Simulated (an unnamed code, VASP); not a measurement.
# Cross-check of AgPt2 (Pt-Ag-Pt stack, (111) layers) between VASP and the unnamed code, part 2 of 2

Aim: how closely do two programs agree when they are given the same cell, functional and k mesh? The cell is taken from a series of runs on this material, whose earlier steps may have relaxed, scaled, displaced or heated it; both programs get it as it stands.

VASP 6.6.1 and the unnamed code.

So far: The starting structure; VASP: zone-centre phonons, LDA.

### Step 3. The unnamed code: zone-centre phonons, LDA

Level of this step: the unnamed code beside VASP: Kohn-Sham DFT, plane waves, LDA (unnamed code).

The unnamed code runs on its default PAW (the set named soft_2) files.

The same cell, functional (in two slightly different forms), mesh and smearing now go to the unnamed code, which takes its cutoff from its data sets.

Input file input.yaml:

```yaml
crystal:
  lattice:
    - [2.6634166174, -2.6585e-06, 0.0]
    - [-1.3317060064, 2.3065877808, 0.0]
    - [0.0, 0.0, 33.2454533171]
  atoms:
    - { symbol: Pt, position: [0.0, 0.0, 0.1648407361] }
    - { symbol: Ag, position: [0.3333333333, 0.6666666667, 0.2364643648] }
    - { symbol: Pt, position: [0.6666666667, 0.3333333333, 0.3080879935] }
  periodic: [true, true, false]
kpoints:
  mp_grid: { grid: [8, 8, 1] }
hamiltonian:
  xc: lda
scf:
  occupations: { method: methfessel_paxton, width: 0.2 }
output:
  eigenvalues: true
phonons:
  method: dfpt
  qmesh: [2, 2, 1]
  temperatures: { t_max: 1000, t_step: 50 }
  qpath:
    path:
      - [0.0, 0.0, 0.0]
      - [0.5, 0.0, 0.0]
      - [0.33333333, 0.33333333, 0.0]
      - [0.0, 0.0, 0.0]
    npoints: 10
```

The run is started by

```
$ dft run input.yaml --threads 4 --pin off --max-ram 16384MiB --backend cpu --events-out ev --progress --plain --runs-dir out
```

Numbers of over 12 decimals in the logs are rounded to 6 here.

The program printed:

```text
Warning: crystal.symmetry: narrowed to the stabiliser of the run's FFT grids — unitary ops 12 → 6. A phonons.method: dfpt run fills in the rows of the dynamical matrix that it does not solve by its symmetry operations, which is exact only for operations that map its FFT grids onto themselves: filled in by any other, the frequencies could depend on the order in which like atoms are typed, or, by more than the grids' own error, on where the crystal sits among the grids' points. Excluded: 6 operations. The run can therefore solve more perturbations, solve them on more k-points, or both, and cost more. [rest of the remark cut]
Engine: dft, aarch64-unknown-linux-gnu
Pseudopotentials: kind: paw
Pseudopotential: Pt, paw, valence charge 18, recommended cutoff 420 eV (normal), Pt.paw
Pseudopotential: Ag, paw, valence charge 19, recommended cutoff 420 eV (normal), Ag.paw
Functional definition: SPW92
  exchange = slater_x
  correlation = pw_c
Crystal: 3 atoms, lattice volume = 204.240 Å³
Basis set: ecut = 420 eV, 4065 PW (Γ), exchange–correlation on 36×36×450 points (8 copies of the dense FFT grid, shifted against one another)
Bands: 33, of which v1, the nominal top of the filled ones, is band 28 counted from 1 (27 counted from 0)
Symmetry: 12 space group operations
k-points: 10 of 64 (irreducible under 6 space group operations, time reversal used)
Non-local potential: Pt, projectors of the file, l = 0: 3, l = 1: 2, l = 2: 2, l = 3: 1
Non-local potential: Ag, projectors of the file, l = 0: 3, l = 1: 2, l = 2: 2, l = 3: 1
PAW form: soft (Blöchl's): semilocal exchange-correlation on the pseudo side does not see the compensation charge
PAW frozen core: Pt, regenerated for the run's functional, and the local potential with it (the file was generated under x = pbe(κ = 0.804, μ = 0.219515), c = pbe(β = 0.066725))
PAW frozen core: Ag, regenerated for the run's functional, and the local potential with it (the file was generated under x = pbe(κ = 0.804, μ = 0.219515), c = pbe(β = 0.066725))
PAW one-centre angular grid: Pt, 590 points (default); XC on 64 Gauss nodes
PAW one-centre angular grid: Ag, 590 points (default); XC on 64 Gauss nodes
Initial density: superposition of atomic densities (neutral atoms: chi_scale 0, normalization atom), corrected by the library's trained network
Initial wavefunctions: pseudopotential atomic-orbital guess
Functional: x = slater, c = lda
SCF iter   1: F=—  HF=-31947.066143 eV  |F-HF|=—  |Δ(HF+E_count)|=         —  Δρ=7.81e-3  dr2=1.21e-1  ethr=1.77e-3  ⟨swp⟩=14.0  Hψ=2408  notcnv=0
preconditioner: auto → LDOS  [insulator: Δε(μ)=0.353 eV  Ē_g=8.438 eV  σ=0.200 eV  W_gap=0.60  n_scr=22 (ndim 8)  ℏωp=14.5 eV  f_vac=0.739  D(μ)=0.52/eV (n_scr^D=6)  ε∞_Penn≈3.9  β→1.0]
SCF iter   2: F=—  HF=-31947.127098 eV  |F-HF|=—  |Δ(HF+E_count)|=   6.10e-2  S|Δr|=    0.00e0  Δρ=1.10e-2  dr2=4.09e-1  ethr=2.20e-4  ⟨swp⟩=4.3  Hψ=1071  notcnv=0  defer=9  recentre
SCF iter   3: F=—  HF=-31947.028259 eV  |F-HF|=—  |Δ(HF+E_count)|=   9.88e-2  S|Δr|=    0.00e0  Δρ=2.39e-3  dr2=1.13e-2  ethr=2.20e-4  ⟨swp⟩=3.8  Hψ=834  notcnv=0  defer=9
SCF iter   4: F=—  HF=-31947.025910 eV  |F-HF|=—  |Δ(HF+E_count)|=   2.35e-3  S|Δr|=    0.00e0  Δρ=6.46e-4  dr2=1.26e-3  ethr=2.06e-5  ⟨swp⟩=3.3  Hψ=805  notcnv=0  defer=5
SCF iter   5: F=—  HF=-31947.025659 eV  |F-HF|=—  |Δ(HF+E_count)|=   2.51e-4  S|Δr|=    0.00e0  Δρ=2.17e-4  dr2=2.30e-4  ethr=2.30e-6  ⟨swp⟩=3.3  Hψ=729  notcnv=0  defer=5
SCF iter   6: F=—  HF=-31947.025656 eV  |F-HF|=—  |Δ(HF+E_count)|=   3.20e-6  S|Δr|=    0.00e0  Δρ=8.30e-5  dr2=1.10e-5  ethr=4.18e-7  ⟨swp⟩=2.9  Hψ=587  notcnv=0  defer=5
SCF iter   7: F=—  HF=-31947.025684 eV  |F-HF|=—  |Δ(HF+E_count)|=   2.77e-5  S|Δr|=    0.00e0  Δρ=2.45e-5  dr2=5.18e-7  ethr=1.99e-8  ⟨swp⟩=4.1  Hψ=884  notcnv=0  defer=5
SCF iter   8: F=—  HF=-31947.025642 eV  |F-HF|=—  |Δ(HF+E_count)|=   4.19e-5  S|Δr|=    0.00e0  Δρ=9.67e-6  dr2=8.07e-8  ethr=9.42e-10  ⟨swp⟩=3.8  Hψ=789  notcnv=0  defer=5
SCF iter   9: F=—  HF=-31947.025642 eV  |F-HF|=—  |Δ(HF+E_count)|=   1.39e-7  S|Δr|=    0.00e0  Δρ=1.17e-6  dr2=1.43e-9  ethr=1.47e-10  ⟨swp⟩=3.4  Hψ=827  notcnv=0  defer=5
SCF iter  10: F=—  HF=-31947.025642 eV  |F-HF|=—  |Δ(HF+E_count)|=   6.52e-9  S|Δr|=    0.00e0  Δρ=2.61e-7  dr2=9.47e-11  ethr=2.60e-12  ⟨swp⟩=4.0  Hψ=839  notcnv=0  defer=5
SCF iter  11: F=-31947.025642 eV  HF=-31947.025642 eV  |F-HF|=7.28e-12  |Δ(HF+E_count)|=  9.90e-10  S|Δr|=    0.00e0  Δρ=4.03e-8  dr2=1.94e-12  ethr=1.00e-12  ⟨swp⟩=21.4  Hψ=3074  notcnv=0
SCF 1 converged in 11 iterations: F = -31947.025642 eV  dr2 = 1.94e-12
  greatest PAW one-centre occupation: 1.002 electrons in one spin orbital (limit 2), on the Ag atom at site 1 (counted from 0), in its partial waves of l = 0
phonons: the bands overlap, so this run is a metal and interpolates without the dipole-dipole term. If the crystal is really an insulator or semiconductor, its LO-TO splitting is missing
NSCF: frozen V_eff on 10 k-points
WARN: eigensolver did not converge (k=1): 1 band(s) unlocked after 2 eigensolves, warm-restarted (20 sweeps on the last) at ethr=2.46e-12 eV (storage-precision floor; scheduled 1.00e-12 eV) (lowest unlocked band 32, counted from 0; max residual 1.24e-4 eV among the unlocked bands, 1.24e-4 eV over every band; other slots of this pass that fall short are told together in one closing line; warning suppressed until the next SCF loop or pass starts)
WARN: eigensolver did not converge in 5 slots of this pass, the one above among them; of largest residual over every band (k=1): 1 band(s) unlocked (lowest unlocked band 32, counted from 0; max residual 1.24e-4 eV among the unlocked bands, 1.24e-4 eV over every band); of lowest unlocked band (k=1): band 32
NSCF: frozen V_eff on 34 k-points
DFPT response loops at q = (0, 0, 0) (fractional): preconditioner auto → none (partly filled bands, converged f_vac=0.739); β = 0.50; Broyden in place of MSR1
NSCF: frozen V_eff on 68 k-points
DFPT response loops at q = (0, -0.5, 0) (fractional): mixed as the last ones told, above
SCF converged after 11 iterations
Stability not checked: this state was not tested for a lower state beside it, because cold or Methfessel-Paxton smearing, or corrected tetrahedra, fill the levels in a way that the test cannot read (fill_not_monotonic; see scf.lower_state_search)
Free energy (F): -31947.025642 eV
Harris-Foulkes:  -31947.025642 eV  (|F-HF|=7.28e-12)
Internal energy: -31947.040127 eV  (E = F + TS)
E sigma→0 (E₀):  -31947.029263 eV
Entropy (-TS):   0.014485 eV (4.828 meV/atom)
Fermi energy:    -6.215860 eV
Step filling:    the computed levels leave a gap of 0.0000 eV = 0.0 smearing widths at the electron count; against every level under it full and every level over it empty, smearing changes F+E_penalty+E_count by +2.965 meV and its σ→0 estimate by -0.656 meV
--- Per-component energies (eV) ---
  E_band       = -1977.443316
  E_kinetic    = 1805.958780
  E_local      = -274241.792065  (includes V_loc(G=0)·N_el)
  E_nonlocal   = 500.715705
  E_hartree    = 135901.190139
  E_xc         = -704.517751
  E_vxc        = -840.149760  (∫ρ·V_xc dr)
  E_paw        = -22126.342029  (= ΣΔE_a)
  E_vpaw       = -1004.557317  (= ΣTr[D̂ρ^β])
  E_aug_tail   = 0.000606  (compensation charges beyond the density's cutoff)
  E_ewald      = 126916.093942
  E_core_change = 1.652546  (= ΣΔE_core)
  E_smearing   = 0.014485  (= −TS)
  E_closure    = 0.000000  (closes the sum)
  Σ components = -31947.025642   (vs F -31947.025642, Δ=0.00e0)
--- Band table (eV; the first three rows and the last of 10) ---
  k-point 0: bands = [... 24 lower, -8.8420, -7.0686, -6.4037, -6.4037, -6.2611, -6.2611, -5.6921, -0.4180, ... 1 higher]
  k-point 1: bands = [... 24 lower, -8.5199, -7.8269, -7.6502, -6.5140, -6.3601, -5.6198, -3.9417, -0.0715, ... 1 higher]
  k-point 2: bands = [... 24 lower, -7.6492, -7.5945, -7.5772, -6.7936, -6.5682, -4.6334, -1.7115, 0.9587, ... 1 higher]
  k-point 9: bands = [... 24 lower, -7.7532, -7.0374, -6.7771, -1.5011, -0.6113, 0.3394, 0.4895, 1.5639, ... 1 higher]
--- Phonons (Γ-DFPT): 6 representative perturbations + reference (Σ response iterations 34) ---
  ASR residual: 5.476e-5 → 0.000e0 eV/Å²; symmetrization residual: 1.179e-4 eV/Å²
  The last average, over the group as it would stand without the narrowing to the FFT grids, took up to 1.436e-5 eV/Å² of the zone centre's force constants
  ASR residual per site (eV/Å²): 5.48e-5 4.86e-5 5.02e-5
  Γ frequencies (cm⁻¹): 0.00 0.00 0.00 25.26 25.26 55.26 55.26 92.88 188.48
--- Phonons (arbitrary-q DFPT): 2 irreducible q on the 2×2×1 mesh ---
  q = [0.0000, 0.0000, 0.0000] (star 1, of the zone-centre solve; hermiticity 1.24e-5, symmetrization 5.34e-6, taken by the last average 1.30e-6): -0.00 0.00 0.00 25.26 25.26 55.26 55.26 92.88 188.48
  q = [0.0000, -0.5000, 0.0000] (star 3, 9 solved perturbations in 267 linear systems a pass and spin channel, the states on 34 of 64 k-point pairs; hermiticity 5.33e-6, symmetrization 7.23e-7, taken by the last average 8.72e-7): 63.08 77.38 122.25 126.41 129.66 139.44 180.05 186.08 253.71
  sum rule: each row above includes the acoustic sum rule's correction from the zone centre's row sums; it moved no ω² by more than (0.35 cm⁻¹)²
  mesh force constants: q→R imaginary residual 9.69e-18; ASR residual 5.476e-5 → 0.000e0 eV/Å²; symmetrization residual 1.243e-14 eV/Å²
  interpolated dispersion: 31 rows × 9 modes
  density of states and harmonic sums: on the 28×28×1 q-mesh, interpolated from the force constants of a 2×2×1 supercell (no non-analytic term)
  largest difference from the sums on the solved wave vectors: F 1.07e-1 eV, S 1.68e-4 and C_V 6.10e-5 eV/K
  zero-point energy: 0.070430 eV/cell   skipped modes (ω ≤ 0): 7, of them read as no rigid motion or as one in doubt: 4 (3.827e-2 modes/cell left out, lowest -9.74 cm⁻¹)   left out of the sums: 4.68e-3 of the cell's modes: C_V's classical limit lies that fraction below 3 k_B per atom; for a crystal, a wire or a layer, F and S can be off by more, and a phonons.interpolated_qmesh denser along its periods is the remedy for the sampling
```

Run time: 85 s. Hardware: 4 threads of Arm Neoverse V2, shared host; peak memory 0.95 GiB.

### Step 4. Side by side

Known differences besides the potentials themselves: the unnamed code cuts the interaction across the vacuum, VASP repeats the sheet without a dipole correction; VASP's run holds the zone centre alone; the data sets hold 55 valence electrons in the unnamed code (on its default PAW (the set named soft_2) files) and 31 in VASP; the cutoff is 420 eV in the unnamed code and 500 eV in VASP; VASP's log shows a relativistic correction to its local exchange, the unnamed code's none. Total energies have different zeros and are not compared.

Compared:

```tsv
quantity	unnamed code	VASP	difference
optical mode 1 to 2 (cm⁻¹)	25.3	25.4	-0.1
optical mode 3 to 4 (cm⁻¹)	55.3	55.5	-0.42 %
optical mode 5 (cm⁻¹)	92.9	92.9	-0.05 %
optical mode 6 (cm⁻¹)	188.5	188.0	+0.27 %
```

Modes are paired by rising frequency, not by their patterns, so a pair may set unlike modes beside each other; they are those without the splitting of longitudinal modes. Where the cell holds vacuum, a pressure given here is an average over it and none of the material.

### Step 5. Outcome

```yaml
r_m_s_difference_of_the_optical_zone_centre_modes_each_program_s_sorted_by_frequency_zone_centre_phonons_lda: 0.26 cm⁻¹
```

**Reading.** The r.m.s. difference of the optical zone-centre modes, each program's sorted by frequency is 0.26 cm⁻¹ (zone-centre phonons, LDA). The data sets hold unlike numbers of valence electrons (55 in the unnamed code and 31 in VASP), so part of the differences may come from the potentials. How closely two codes agree says nothing of how well the functional describes the real material.

[Lines on the potential files, build, host, timing and source positions are cut from VASP's logs without a mark.]

[Logs are printed without paths, hosts, clocks, repeated set-up lines and the standing remarks that a program may print on its own settings, such as how far it seeks lower states.]

[Hosts, paths, dates, database ids (printed as entryN), source tags and the programs' standing remarks are cut or masked in the printed files.]

[VASP runs that did not converge can be left out without a line of their own.]
